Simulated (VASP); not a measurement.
All values below come from PBE GGA, VASP's PBE PAW potentials (set 64) (plane waves; VASP).

VASP ran on this input.

### INCAR
```
# general
SYSTEM =ZrSe2
PREC   =Accurate
ENCUT  =520
LREAL  =.False.
LASPH  =.True.
ICHARG =11

# electronic loop
EDIFF  =1E-6
NELM   =100
ALGO   =Normal
LMAXMIX=4

# smearing
ISMEAR =0
SIGMA  =0.05

# functional
GGA    =PE

# output
LWAVE  =.False.
LCHARG =.False.
```

**POSCAR**
```
ZrSe2
1.0
  1.9052554871  -3.2999995399   0.0000000000
  1.9052554871   3.2999995399   0.0000000000
  0.0000000000   0.0000000000   6.8962709693
Zr Se
1 2
Cart
  0.0000000000   0.0000000000   0.0000000000
  1.9052554871   1.1000020466   1.5769468511
  1.9052554871  -1.1000020466   5.3193241182
```

### KPOINTS
```
k-points along high-symmetry lines
10
Line-mode
Reciprocal
  0.000000   0.000000   0.000000 ! GAMMA
  0.500000  -0.000000   0.000000 ! M

  0.500000  -0.000000   0.000000 ! M
  0.333333   0.333333   0.000000 ! K

  0.333333   0.333333   0.000000 ! K
  0.000000   0.000000   0.000000 ! GAMMA

  0.000000   0.000000   0.000000 ! GAMMA
  0.000000   0.000000   0.500000 ! A

  0.000000   0.000000   0.500000 ! A
  0.500000  -0.000000   0.500000 ! L

  0.500000  -0.000000   0.500000 ! L
  0.333333   0.333333   0.500000 ! H

  0.333333   0.333333   0.500000 ! H
  0.000000   0.000000   0.500000 ! A

  0.500000  -0.000000   0.500000 ! L
  0.500000  -0.000000   0.000000 ! M

  0.333333   0.333333   0.500000 ! H
  0.333333   0.333333   0.000000 ! K
```

POTCAR, in this order: Zr_sv Se (PBE.64 set). Program: vasp_std. Read from the step before: CHGCAR.

What VASP printed:

OUTCAR:
```
 ion  position               nearest neighbor table
   1  0.000  0.000  0.000-   2 2.71   3 2.71   3 2.71   2 2.71   3 2.71   2 2.71
   2  0.333  0.667  0.229-   1 2.71   1 2.71   1 2.71
   3  0.667  0.333  0.771-   1 2.71   1 2.71   1 2.71
  LATTYP: Found a hexagonal cell.
 ALAT       =     3.8105111776
 C/A-ratio  =     1.8098020575
 Subroutine PRICEL returns:
 Original cell was already a primitive cell.
 Subroutine GETGRP returns: Found 12 space group operations
The static configuration has the point symmetry D_3d.
The dynamic configuration has the point symmetry D_3d.
 Subroutine INISYM returns: Found 12 space group operations
   k-points           NKPTS =     90   k-points in BZ     NKDIM =     90   number of bands    NBANDS=     16
   number of dos      NEDOS =    301   number of ions     NIONS =      3
   total plane-waves  NPLWV =  42336
   dimension x,y,z NGX =    28 NGY =   28 NGZ =   54
   dimension x,y,z NGXF=    56 NGYF=   56 NGZF=  108
   ions per type =               1   2
   PREC   = accura    normal or accurate (medium, high low for compatibility)
   ISTART =      0    job   : 0-new  1-cont  2-samecut
   ICHARG =     11    charge: 1-file 2-atom 10-const
   ISPIN  =      1    spin polarized calculation?
   LNONCOLLINEAR =      F non collinear calculations
   LSORBIT =      F    spin-orbit coupling
   INIWAV =      1    electr: 0-lowe 1-rand  2-diag
   ENCUT  =  520.0 eV  38.22 Ry    6.18 a.u.   7.09  7.09 12.82*2*pi/ulx,y,z
   NELM   =    100;   NELMIN=  2; NELMDL= -5     # of ELM steps
   EDIFF  = 0.1E-05   stopping-criterion for ELM
   LREAL  =      F    real-space projection
   NLSPLINE    = F    spline interpolate recip. space projectors
   LMAXMIX     =    4 max onsite mixed and CHGCAR
   VOSKOWN=      0    Vosko Wilk Nusair interpolation
   EDIFFG = 0.1E-04   stopping-criterion for IOM
   NSW    =      0    number of steps for IOM
   NBLOCK =      1;   KBLOCK =      1    inner block; outer block
   IBRION =     -1    ionic relax: 0-MD 1-quasi-New 2-CG
   NFREE  =      0    steps in history (QN), initial steepest desc. (CG)
   ISIF   =      2    stress and relaxation
   ISYM   =      2    0-nonsym 1-usesym 2-fastsym
   TEIN   =    0.0    initial temperature
   TEBEG  =    0.0;   TEEND  =   0.0 temperature during run
   SMASS  =  -3.00    Nose mass-parameter (am)
   PSTRESS=    0.0 pullay stress
   NELECT =      24.0000    total number of electrons
   EFERMI =   0.00;   METHOD = LEGACY
   ISMEAR =     0;   SIGMA  =   0.05  broadening in eV -4-tet -1-fermi 0-gaus
   IALGO  =     38    algorithm
   LDIAG  =      T    sub-space diagonalisation (order eigenvalues)
   IMIX   =      4    mixing-type and parameters
     AMIX     =   0.40;   BMIX     =  1.00
     AMIX_MAG =   1.60;   BMIX_MAG =  1.00
     AMIN     =   0.10
   GGA     = PE    functional components
   VOSKOWN =     0    Vosko Wilk Nusair interpolation
   LHFCALC =     F    Hartree Fock is set to
   LHFONE  =     F    Hartree Fock one center treatment
   AEXX    =    0.0000 exact exchange contribution
   IVDW    =     0    specifies the selected vdW correction
   LEPSILON=     F    determine dielectric tensor
   LRPA    =     F    only Hartree local field effects (RPA)
  energy-cutoff  :      520.00
  volume of cell :       86.72
      direct lattice vectors                 reciprocal lattice vectors
     1.905255487 -3.299999540  0.000000000     0.262431996 -0.151515173  0.000000000
     1.905255487  3.299999540  0.000000000     0.262431996  0.151515173  0.000000000
     0.000000000  0.000000000  6.896270969     0.000000000  0.000000000  0.145005903
 k-point     1 :   0.0000 0.0000 0.0000  plane waves:    2335
 k-point     2 :   0.0556 0.0000 0.0000  plane waves:    2329
 k-point     3 :   0.1111 0.0000 0.0000  plane waves:    2323
 k-point     4 :   0.1667 0.0000 0.0000  plane waves:    2328
 k-point     5 :   0.2222 0.0000 0.0000  plane waves:    2336
 k-point     6 :   0.2778 0.0000 0.0000  plane waves:    2322
 k-point     7 :   0.3333 0.0000 0.0000  plane waves:    2314
 k-point     8 :   0.3889 0.0000 0.0000  plane waves:    2326
...
```

**OSZICAR**
```
       N       E                     dE             d eps       ncg     rms          rms(c)
DAV:   1     0.175647338358E+03    0.17565E+03   -0.11664E+04  2896   0.134E+03
DAV:   2    -0.859788424963E+01   -0.18425E+03   -0.18258E+03  3960   0.303E+02
DAV:   3    -0.186863697302E+02   -0.10088E+02   -0.99692E+01  5152   0.640E+01
DAV:   4    -0.189263092131E+02   -0.23994E+00   -0.23988E+00  3768   0.880E+00
DAV:   5    -0.189326004840E+02   -0.62913E-02   -0.62909E-02  4528   0.108E+00
DAV:   6    -0.189326582684E+02   -0.57784E-04   -0.57783E-04  3696   0.134E-01
DAV:   7    -0.189326601636E+02   -0.18953E-05   -0.18952E-05  4632   0.156E-02
DAV:   8    -0.189326601848E+02   -0.21168E-07   -0.21073E-07  3048   0.236E-03
   1 F= -.18932660E+02 E0= -.18932660E+02  d E =-.186882E-10
```

**OUTCAR**
```
 val. band max:        3.1204947471   @ k =   0.0000   0.0000   0.0000

 cond. band min:       3.5596432121   @ k =   0.5000   0.0000   0.5000



 k-point     1 :       0.0000    0.0000    0.0000
  band No.  band energies     occupation
      1     -46.3767      2.00000
      2     -24.4092      2.00000
      3     -24.3023      2.00000
      4     -24.3023      2.00000
      5      -9.8060      2.00000
      6      -8.8378      2.00000
      7      -1.1221      2.00000
      8       0.6068      2.00000
      9       0.6068      2.00000
     10       2.6370      2.00000
     11       3.1205      2.00000
     12       3.1205      2.00000
     13       4.2277      0.00000
     14       4.2277      0.00000
     15       4.6883      0.00000
     16       7.5302      0.00000

 k-point     2 :       0.0556    0.0000    0.0000
  band No.  band energies     occupation
      1     -46.3763      2.00000
      2     -24.4080      2.00000
      3     -24.3075      2.00000
      4     -24.3034      2.00000
      5      -9.7793      2.00000
      6      -8.8380      2.00000
      7      -1.0822      2.00000
      8       0.5385      2.00000
      9       0.6225      2.00000
     10       2.6854      2.00000
     11       2.8299      2.00000
     12       2.9922      2.00000
     13       4.2878      0.00000
     14       4.3649      0.00000
     15       4.7465      0.00000
     16       7.3238      0.00000

 k-point     3 :       0.1111    0.0000    0.0000
  band No.  band energies     occupation
      1     -46.3754      2.00000
      2     -24.4045      2.00000
      3     -24.3226      2.00000
      4     -24.3067      2.00000
      5      -9.7014      2.00000
      6      -8.8384      2.00000
      7      -0.9654      2.00000
      8       0.3737      2.00000
      9       0.6654      2.00000
     10       2.2169      2.00000
     11       2.7284      2.00000
     12       2.7708      2.00000
     13       4.2870      0.00000
     14       4.6513      0.00000
...
```

The density is held fixed in this step, so its total energy and stress have no physical meaning. Without a dispersion term in the relaxation, distances and binding between the weakly bound layers, chains or molecules are unreliable, and so is what depends on them.

The compound is ZrSe2 in the 1T layered structure. It was relaxed first, which changed the volume by +15 %.
